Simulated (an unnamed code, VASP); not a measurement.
**Pb2C (antifluorite type (invented)): VASP beside the unnamed code**

Aim: how closely do two programs agree when they are given the same cell, functional and k mesh? The cell is generated by rule, not measured, and may not be a known phase. The cell is taken from a series of runs on this material, whose earlier steps may have relaxed, scaled, displaced or heated it; both programs get it as it stands.

Program: the unnamed code. Level of theory: plane waves, with VASP 6.6.1 beside it; PBEsol. Results are calculated unless marked as measured.

### 1. Set-up

The structure is cubic, space group Fm-3m (No. 225). The conventional cell has a = 6.486 Å, b = 6.486 Å, c = 6.486 Å, α = 90.00°, β = 90.00°, γ = 90.00°. C has 8 Pb at 2.81 Å nearest. Nearest to Pb lie 4 C at 2.81 Å. Farther neighbours are not listed.

Structure file:

```xyz
3
Lattice="0.0000 3.2429 3.2429 3.2429 0.0000 3.2429 3.2429 3.2429 0.0000" Properties=species:S:1:pos:R:3 pbc="T T T"
C     0.0000    0.0000    0.0000
Pb    1.6214    1.6214    1.6214
Pb    4.8643    4.8643    4.8643
```

### 2. VASP: relaxation of cell and atoms, PBEsol

The relaxed volume is the usual yardstick between codes: in a stiff, nearly cubic crystal its relative difference is about their pressure difference at one cell divided by the bulk modulus.

Lines of VASP's logs that name or quote its potential files are left out.

INCAR reads:

```
SYSTEM = Pb2C
PREC = Accurate
ENCUT = 600
EDIFF = 1E-6
ISMEAR = 0
SIGMA = 0.1
LREAL = .False.
LASPH = .True.
NELM = 80
ALGO = Normal
ISIF = 3
LWAVE = .False.
LCHARG = .False.
GGA = PS
IBRION = 2
NSW = 100
EDIFFG = -0.005
```

POSCAR reads:

```
Pb2C
1.0
    0.0000000000      3.2428887496      3.2428887496
    3.2428887496      0.0000000000      3.2428887496
    3.2428887496      3.2428887496      0.0000000000
C Pb
1 2
Direct
    0.0000000000      0.0000000000      0.0000000000
    0.2500000000      0.2500000000      0.2500000000
    0.7500000000      0.7500000000      0.7500000000
```

KPOINTS reads:

```
Automatic mesh
0
Gamma
  12 12 12
  0 0 0
```

Potentials, in the order of the species: C and Pb_d (PBE family, release 64).

On the command line:

```console
$ mpirun -np 1 vasp_std > vasp.out
```

Numbers of over 12 decimals in the logs are rounded to 6 here.

Log:

```text
[banner, memory and clock lines left out]
POSCAR found type information on POSCAR C Pb
 POSCAR found :  2 types and       3 ions
|                                                                             |
|                                                                             |
|     You enforced a specific xc type in the INCAR file but a different       |
|     [... a line on the potential file left out ...]
|     I HOPE YOU KNOW WHAT YOU ARE DOING!                                     |
|                                                                             |

 LDA part: xc-table for (Slater+PW92), standard interpolation
 POSCAR, INCAR and KPOINTS ok, starting setup
 FFT: planning ... GRIDC
 FFT: planning ... GRID_SOFT
 FFT: planning ... GRID
 WAVECAR not read
 entering main loop
N       E                     dE             d eps       ncg     rms          rms(c)
DAV:   1     0.328121024039E+03    0.32812E+03   -0.17719E+04  2880   0.213E+03
DAV:   2     0.145017773108E+02   -0.31362E+03   -0.30730E+03  2896   0.468E+02
DAV:   3    -0.131318585463E+02   -0.27634E+02   -0.25828E+02  3796   0.160E+02
DAV:   4    -0.145541500274E+02   -0.14223E+01   -0.13735E+01  3460   0.337E+01
DAV:   5    -0.146182267083E+02   -0.64077E-01   -0.64036E-01  3632   0.684E+00    0.521E+00
DAV:   6    -0.137714565735E+02    0.84677E+00   -0.50723E+00  4188   0.168E+01    0.321E+00
DAV:   7    -0.135024661734E+02    0.26899E+00   -0.78793E-01  4096   0.570E+00    0.128E+00
DAV:   8    -0.135028774274E+02   -0.41125E-03   -0.35741E-01  3344   0.259E+00    0.710E-01
DAV:   9    -0.134834160237E+02    0.19461E-01   -0.41704E-02  3644   0.139E+00    0.129E-01
DAV:  10    -0.134845803272E+02   -0.11643E-02   -0.74687E-03  3468   0.473E-01    0.824E-02
DAV:  11    -0.134844914960E+02    0.88831E-04   -0.68668E-04  4032   0.137E-01    0.110E-02
DAV:  12    -0.134845000498E+02   -0.85538E-05   -0.88943E-05  2996   0.456E-02    0.215E-02
DAV:  13    -0.134844894196E+02    0.10630E-04   -0.13134E-05  3144   0.210E-02    0.493E-03
DAV:  14    -0.134844889223E+02    0.49734E-06   -0.32617E-06  2960   0.959E-03
   1 F= -.13484489E+02 E0= -.13483706E+02  d E =-.134845E+02
       N       E                     dE             d eps       ncg     rms          rms(c)
DAV:   1    -0.134861719852E+02   -0.16826E-02   -0.54953E-02  3304   0.423E+00    0.212E-01
DAV:   2    -0.134847474062E+02    0.14246E-02   -0.32026E-03  3288   0.104E+00    0.786E-02
DAV:   3    -0.134845218490E+02    0.22556E-03   -0.10353E-03  3660   0.557E-01    0.759E-03
DAV:   4    -0.134845199041E+02    0.19450E-05   -0.29619E-05  3340   0.590E-02    0.321E-03
DAV:   5    -0.134845185205E+02    0.13836E-05   -0.48574E-06  3248   0.288E-02    0.252E-03
DAV:   6    -0.134845185323E+02   -0.11830E-07   -0.49353E-07  1644   0.141E-02
   2 F= -.13484519E+02 E0= -.13483735E+02  d E =-.296101E-04
       N       E                     dE             d eps       ncg     rms          rms(c)
DAV:   1    -0.134846529024E+02   -0.13438E-03   -0.42580E-03  3292   0.117E+00    0.590E-02
DAV:   2    -0.134845401198E+02    0.11278E-03   -0.25037E-04  3284   0.292E-01    0.219E-02
DAV:   3    -0.134845230976E+02    0.17022E-04   -0.80409E-05  3680   0.155E-01    0.211E-03
DAV:   4    -0.134845239429E+02   -0.84536E-06   -0.20772E-06  2152   0.163E-02
   3 F= -.13484524E+02 E0= -.13483741E+02  d E =-.350207E-04
[... lines that VASP prints between these steps are left out, but for these:]
 reached required accuracy - stopping structural energy minimisation
```

From OUTCAR (step 2):

```text
 ion  position               nearest neighbor table
   1  0.000  0.000  0.000-   3 2.81   3 2.81   3 2.81   2 2.81   3 2.81   2 2.81   2 2.81   2 2.81

   2  0.250  0.250  0.250-   1 2.81   1 2.81   1 2.81   1 2.81   3 3.24   3 3.24   3 3.24   3 3.24
                             3 3.24   3 3.24
   3  0.750  0.750  0.750-   1 2.81   1 2.81   1 2.81   1 2.81   2 3.24   2 3.24   2 3.24   2 3.24
                             2 3.24   2 3.24

----------------------------------------------------------------------------------------

  volume of cell :      68.2066

  direct lattice vectors                    reciprocal lattice vectors
     0.000000000  3.242888750  3.242888750    -0.154183519  0.154183519  0.154183519
     3.242888750  0.000000000  3.242888750     0.154183519 -0.154183519  0.154183519
     3.242888750  3.242888750  0.000000000     0.154183519  0.154183519 -0.154183519

 Following reciprocal coordinates:
            Coordinates               Weight
  0.000000  0.000000  0.000000      1.000000
  0.083333  0.000000  0.000000      8.000000
  0.166667  0.000000  0.000000      8.000000
  0.250000  0.000000  0.000000      8.000000
  0.333333  0.000000  0.000000      8.000000
  0.416667  0.000000  0.000000      8.000000
  0.500000  0.000000  0.000000      4.000000
  0.083333  0.083333  0.000000      6.000000
  0.166667  0.083333  0.000000     24.000000
  0.250000  0.083333  0.000000     24.000000
  0.333333  0.083333  0.000000     24.000000
  0.416667  0.083333  0.000000     24.000000
  0.500000  0.083333  0.000000     24.000000
 -0.416667  0.083333  0.000000     24.000000
 -0.333333  0.083333  0.000000     24.000000
 -0.250000  0.083333  0.000000     24.000000
 -0.166667  0.083333  0.000000     24.000000
 -0.083333  0.083333  0.000000     12.000000
  0.166667  0.166667  0.000000      6.000000
  0.250000  0.166667  0.000000     24.000000
  0.333333  0.166667  0.000000     24.000000
[...]
19       9.5854      0.00000
     20      10.5960      0.00000

 k-point    15 :      -0.3333    0.0833    0.0000
  band No.  band energies     occupation
      1     -10.2074      2.00000
      2     -10.1093      2.00000
      3     -10.0778      2.00000
      4     -10.0487      2.00000
      5     -10.0037      2.00000
      6      -9.9215      2.00000
      7      -9.8994      2.00000
      8      -9.8746      2.00000
      9      -9.8661      2.00000
     10      -9.7925      2.00000
     11      -4.5590      2.00000
     12      -1.3788      2.00000
     13       0.5192      2.00000
     14       4.6910      2.00000
     15       4.9129      2.00000
     16       6.3332      2.00000
     17       7.9461      0.00000
     18       8.1557      0.00000
     19       9.4192      0.00000
     20      10.7776      0.00000

 k-point    16 :      -0.2500    0.0833    0.0000
  band No.  band energies     occupation
      1     -10.2737      2.00000
      2     -10.1962      2.00000
      3     -10.1104      2.00000
      4     -10.0876      2.00000
      5     -10.0490      2.00000
      6      -9.8766      2.00000
      7      -9.8405      2.00000
      8      -9.8344      2.00000
      9      -9.8061      2.00000
     10      -9.7154      2.00000
     11      -5.0829      2.00000
     12      -0.4120      2.00000
     13       0.7083      2.00000
     14       4.7687      2.00000
     15       5.1663      2.00000
     16       5.9266      2.00000
     17       7.7302      0.00000
     18       7.9713      0.00000
     19       9.3127      0.00000
     20      10.5365      0.00000

 k-point    17 :      -0.1667    0.0833    0.0000
  band No.  band energies     occupation
      1     -10.3218      2.00000
      2     -10.2686      2.00000
      3     -10.1332      2.00000
      4     -10.1184      2.00000
      5     -10.0898      2.00000
      6      -9.8388      2.00000
      7      -9.8148      2.00000
      8      -9.8110      2.00000
      9      -9.7243      2.00000
     10      -9.6578      2.00000
     11      -5.4888      2.00000
     12       0.4150      2.00000
     13       1.1020      2.00000
     14       4.9450      2.00000
     15       5.4383      2.00000
     16       5.5055      2.00000
     17       7.3360      0.00000
     18       7.7832      0.00000
     19       8.9012      0.00000
     20      10.6696      0.00000

 [... further k-points ...]

------------------------ aborting loop because EDIFF is reached ----------------------------------------

  FORCE on cell =-STRESS in cart. coord.  units (eV):
  Direction    XX          YY          ZZ          XY          YZ          ZX
  --------------------------------------------------------------------------------------
  augment   245.95949   245.95949   245.95949    -0.00002    -0.00002    -0.00002
  -------------------------------------------------------------------------------------
  Total       -0.0146986     -0.0146986     -0.0146986     -0.0000000      0.0000000      0.0000000
  in kB       -0.3447176     -0.3447176     -0.3447176     -0.0000000      0.0000000      0.0000000
  external PRESSURE =      -0.3447176 kB  Pullay stress =       0.0000000 kB

 VOLUME and BASIS-vectors are now :
 -----------------------------------------------------------------------------
  energy-cutoff  :      600.00
  volume of cell :       68.32
      direct lattice vectors                 reciprocal lattice vectors
     0.000000000  3.244621854  3.244621854    -0.154101163  0.154101163  0.154101163
     3.244621854 -0.000000000  3.244621854     0.154101163 -0.154101163  0.154101163
     3.244621854  3.244621854  0.000000000     0.154101163  0.154101163 -0.154101163

 POSITION                                       TOTAL-FORCE (eV/Angst)
 -----------------------------------------------------------------------------------
      0.00000      0.00000      0.00000         0.000000      0.000000      0.000000
      1.62231      1.62231      1.62231        -0.000000     -0.000000      0.000000
      4.86693      4.86693      4.86693        -0.000000     -0.000000     -0.000000
 -----------------------------------------------------------------------------------
    total drift:                               -0.000000     -0.000000      0.000000

  FREE ENERGIE OF THE ION-ELECTRON SYSTEM (eV)
  ---------------------------------------------------
  free  energy   TOTEN  =       -13.4845239429 eV

  energy  without entropy=      -13.4829574932  energy(sigma->0) =      -13.48374072

 reached required accuracy - stopping structural energy minimisation

[... 7 further parts left out ...]
```

### 3. The unnamed code: relaxation of cell and atoms, PBEsol

The unnamed code runs on its default PAW (the set named soft_2) files.

The same cell, functional, mesh and smearing now go to the unnamed code, which takes its cutoff from its data sets.

input.yaml reads:

```yaml
crystal:
  lattice:
    - [0.0, 3.2428887496, 3.2428887496]
    - [3.2428887496, 0.0, 3.2428887496]
    - [3.2428887496, 3.2428887496, 0.0]
  atoms:
    - { symbol: C, position: [0.0, 0.0, 0.0] }
    - { symbol: Pb, position: [0.25, 0.25, 0.25] }
    - { symbol: Pb, position: [0.75, 0.75, 0.75] }
kpoints:
  mp_grid: { grid: [12, 12, 12] }
hamiltonian:
  xc: pbesol
scf:
  occupations: { method: gaussian, width: 0.1 }
output:
  forces: true
  stress: true
  eigenvalues: true
  write_density: true
  write_potential: true
  elf: true
  volumetric_format: npy
relax:
  adjacent_minimum: "off"
  f_tol: 0.005
  max_steps: 80
  cell: { stress_tol: 0.05 }
```

On the command line:

```console
$ dft run input.yaml --threads 2 --pin off --max-ram 5120MiB --backend cpu --events-out ev --progress --plain --runs-dir out
```

Log:

```text
Engine: dft, aarch64-unknown-linux-gnu
Pseudopotentials: kind: paw
Pseudopotential: C, paw, valence charge 4, recommended cutoff 420 eV (normal), C.paw
Pseudopotential: Pb, paw, valence charge 14, recommended cutoff 420 eV (normal), Pb.paw
Functional definition: PBEsol
  exchange = pbesol_x
  correlation = pbesol_c
Crystal: 3 atoms, lattice volume = 68.207 Å³
Basis set: ecut = 420 eV, 1363 PW (Γ), exchange–correlation on 64×64×64 points (8 copies of the dense FFT grid, shifted against one another)
Bands: 20, of which v1, the nominal top of the filled ones, is band 16 counted from 1 (15 counted from 0)
Symmetry: 48 space group operations
Space group: Fm-3m (ITA 225), of the structure as read, at distance tolerance 4.1e-5 Å
k-points: 72 of 1728
Non-local potential: C, projectors of the file, l = 0: 2, l = 1: 2, l = 2: 1
Non-local potential: Pb, projectors of the file, l = 0: 2, l = 1: 2, l = 2: 2, l = 3: 2
PAW form: soft (Blöchl's): semilocal exchange-correlation on the pseudo side does not see the compensation charge
PAW frozen core: C, regenerated for the run's functional, and the local potential with it (the file was generated under x = pbe(κ = 0.804, μ = 0.219515), c = pbe(β = 0.066725))
PAW frozen core: Pb, regenerated for the run's functional, and the local potential with it (the file was generated under x = pbe(κ = 0.804, μ = 0.219515), c = pbe(β = 0.066725))
PAW one-centre angular grid: C, 110 points (default); XC on 64 Gauss nodes
PAW one-centre angular grid: Pb, 590 points (default); XC on 64 Gauss nodes
Initial density: superposition of atomic densities (neutral atoms: chi_scale 0, normalization atom), corrected by the library's trained network
Initial wavefunctions: pseudopotential atomic-orbital guess
Functional: x = pbesol(κ = 0.804, μ = 0.123457), c = pbesol(β = 0.046)
SCF iter   1: F=—  HF=-23752.422455 eV  |F-HF|=—  |Δ(HF+E_count)|=         —  Δρ=7.97e-3  dr2=8.07e-2  ethr=1.77e-3  ⟨swp⟩=6.1  Hψ=7146  notcnv=0
preconditioner: auto → none  [insulator: Δε(μ)=0.118 eV  Ē_g=15.061 eV  σ=0.100 eV  W_gap=0.57  n_scr=14 (ndim 8)  ℏωp=25.4 eV  f_vac=0.001  D(μ)=0.40/eV (n_scr^D=0)  ε∞_Penn≈3.9]
SCF iter   2: F=—  HF=-23752.407757 eV  |F-HF|=—  |Δ(HF+E_count)|=   1.47e-2  Δρ=2.66e-3  dr2=8.07e-3  ethr=2.52e-4  ⟨swp⟩=1.0  Hψ=2019  notcnv=0
SCF iter   3: F=—  HF=-23752.406537 eV  |F-HF|=—  |Δ(HF+E_count)|=   1.22e-3  Δρ=3.58e-4  dr2=7.87e-5  ethr=2.52e-5  ⟨swp⟩=1.9  Hψ=1595  notcnv=0
SCF iter   4: F=—  HF=-23752.406572 eV  |F-HF|=—  |Δ(HF+E_count)|=   3.45e-5  Δρ=5.44e-5  dr2=1.09e-6  ethr=2.46e-7  ⟨swp⟩=2.0  Hψ=1872  notcnv=0
SCF iter   5: F=—  HF=-23752.406573 eV  |F-HF|=—  |Δ(HF+E_count)|=   1.05e-6  Δρ=3.53e-5  dr2=7.65e-7  ethr=3.40e-9  ⟨swp⟩=2.0  Hψ=2599  notcnv=0
SCF iter   6: F=-23752.406572 eV  HF=-23752.406572 eV  |F-HF|=3.28e-9  |Δ(HF+E_count)|=   3.36e-7  Δρ=2.70e-6  dr2=3.71e-9  ethr=3.13e-10  ⟨swp⟩=8.2  Hψ=11084  notcnv=0
SCF 1 converged in 6 iterations: F = -23752.406572 eV  dr2 = 3.71e-9
  greatest PAW one-centre occupation: 0.979 electrons in one spin orbital (limit 2), on the Pb atom at site 2 (counted from 0), in its partial waves of l = 2
relax step   1: F+E_penalty+E_count = -23752.40657248 eV  Δ(F+E_penalty+E_count) = +0.000e0 eV  max|allowed force component| = 5.551e-17 eV/Å  Δτ_max = 0.0000 Å  P = +0.100 GPa  Ω = 68.207 Å³  (6 SCF iters, dr2 threshold 1.00e-7 eV, accepted)
[...]
relax step   2: F+E_penalty+E_count = -23752.40637721 eV  Δ(F+E_penalty+E_count) = +1.953e-4 eV  max|allowed force component| = 3.701e-16 eV/Å  Δτ_max = 0.0000 Å  P = -0.166 GPa  Ω = 68.479 Å³  energy of the carried Pulay correction = -1.389e-4 eV  (6 SCF iters, dr2 threshold 2.51e-8 eV, rejected (line search))
[...]
relax step   3: F+E_penalty+E_count = -23752.40655200 eV  Δ(F+E_penalty+E_count) = +2.048e-5 eV  max|allowed force component| = 3.577e-16 eV/Å  Δτ_max = 0.0000 Å  P = -0.000 GPa  Ω = 68.309 Å³  energy of the carried Pulay correction = -5.235e-5 eV  (7 SCF iters, accepted)
[...]
relax step   4: F+E_penalty+E_count = -23752.40662145 eV  Δ(F+E_penalty+E_count) = -6.945e-5 eV  max|allowed force component| = 4.132e-16 eV/Å  Δτ_max = 0.0000 Å  P = +0.000 GPa  Ω = 68.309 Å³  stress off target by 3.73e-4 GPa  SCF on the basis re-selected at this cell (its energy is not comparable with the rows above)  (8 SCF iters)
basis re-selected at this cell: Δ(F+E_penalty+E_count) = -6.945e-5 eV, ΔP = +0.001 GPa vs the last step (what re-selecting the basis moved, of the pressure what is left beyond the Pulay correction that the steps carried, after the strain that the cell walked since its last selection, with what the two solves' SCF thresholds leave and, on support functions, any second-order correction that the steps lacked; it is no m [...]
SCF converged after 8 iterations
Free energy (F): -23752.406621 eV
Harris-Foulkes:  -23752.406621 eV  (|F-HF|=1.46e-11)
Internal energy: -23752.405075 eV  (E = F + TS)
E sigma→0 (E₀):  -23752.405848 eV
Entropy (-TS):   -0.001546 eV (-0.515 meV/atom)
Fermi energy:    10.489898 eV
--- Per-component energies (eV) ---
  E_band       = -67.226343
  E_kinetic    = 656.242025
  E_local      = -2148.339589  (includes V_loc(G=0)·N_el)
  E_nonlocal   = 731.880168
  E_hartree    = 844.751085
  E_xc         = -484.166830
  E_vxc        = -322.654983  (∫ρ·V_xc dr)
  E_paw        = -20604.109955  (= ΣΔE_a)
  E_vpaw       = -673.856220  (= ΣTr[D̂ρ^β])
  E_aug_tail   = 0.000088  (compensation charges beyond the density's cutoff)
  E_ewald      = -2748.807401
  E_core_change = 0.145334  (= ΣΔE_core)
  E_smearing   = -0.001546  (= −TS)
  E_closure    = 0.000000  (closes the sum)
  Σ components = -23752.406621   (vs F -23752.406621, Δ=0.00e0)
--- Forces (eV/Å), atoms counted from 1 ---
  atom   1  C     -0.00000000     0.00000000     0.00000000
  atom   2  Pb    -0.00000000    -0.00000000    -0.00000000
  atom   3  Pb     0.00000000     0.00000000     0.00000000
  max |Σ_I F_I| component: 3.70e-17 eV/Å
--- Stress (GPa, compression-positive) ---
        0.000373      -0.000000      -0.000000
       -0.000000       0.000373      -0.000000
       -0.000000      -0.000000       0.000373
  P = ⅓ Tr σ = 0.0004 GPa (0.004 kbar)
--- Band table (eV; the first three rows and the last of 72) ---
  k-point 0: bands = [... 12 lower, 6.0393, 9.3279, 9.3279, 9.3279, 10.2199, 10.2199, 10.2199, 15.4545]
  k-point 1: bands = [... 12 lower, 5.7549, 9.0676, 9.1585, 9.1585, 10.4366, 10.4366, 10.9423, 15.0948]
  k-point 2: bands = [... 12 lower, 5.0913, 8.8750, 8.8750, 9.1477, 10.8323, 10.8323, 11.9624, 14.7203]
  k-point 71: bands = [... 12 lower, 1.8393, 5.8998, 9.8700, 9.8700, 10.3356, 11.9354, 14.5862, 14.5862]
--- Relaxed structure (3 steps of the walk, 2 accepted, 1 SCFs on fresh bases) ---
  F+E_penalty+E_count = -23752.40662145 eV   max|allowed force component| = 4.132e-16 eV/Å   (the final SCF, on the basis selected at the relaxed cell)
  cell:  # Å, volume = 68.3090 Å³
    - [0, 3.244512, 3.244512]
    - [3.244512, 0, 3.244512]
    - [3.244512, 3.244512, 0]
  atoms:
    - { symbol: C, position: [0, 0, 0] }
    - { symbol: Pb, position: [0.25, 0.25, 0.25] }
    - { symbol: Pb, position: [0.75, 0.75, 0.75] }
```

Elapsed: 16 s, on 2 threads of Arm Neoverse V1, shared host.

In the SCF lines HF is the Harris–Foulkes energy and dr2 the Hartree energy of the density residual, in eV; the loop may stop once dr2 is under the threshold and the program's other checks hold. Hψ counts applications of the Hamiltonian.

### 4. Differences

Known differences besides the potentials themselves: the cutoff is 420 eV in the unnamed code and 600 eV in VASP; the unnamed code makes its cores anew for this functional, VASP keeps those of its PBE data sets; the unnamed code adds a Pulay correction to the stress that steers its cell, VASP none. Total energies have different zeros and are not compared.

Both answers:

| quantity | unnamed code | VASP | difference |
| --- | --- | --- | --- |
| volume (Å³) | 68.31 | 68.32 | -0.01 % |
| edge a after relaxation, in the typed setting (Å) | 4.588 | 4.589 | +0.00 % |

### 5. Results

```
difference in volume (relaxation of cell and atoms, PBEsol) : -0.010 %
```

**Reading.** The difference in volume is -0.010 % (relaxation of cell and atoms, PBEsol), within the 1.2 % picked in this series as the mark of a large difference, as far as the stopping tolerances let one tell. Such differences can come from data sets, numerical settings and the points named under the comparisons, not from the functional's error against experiment.

[Lines on the potential files, build, host, timing and source positions are cut from VASP's logs without a mark.]

[Logs are printed without paths, hosts, clocks, repeated set-up lines and the standing remarks that a program may print on its own settings, such as how far it seeks lower states.]

[Hosts, paths, dates, database ids (printed as entryN), source tags and the programs' standing remarks are cut or masked in the printed files.]

[VASP runs that did not converge can be left out without a line of their own.]
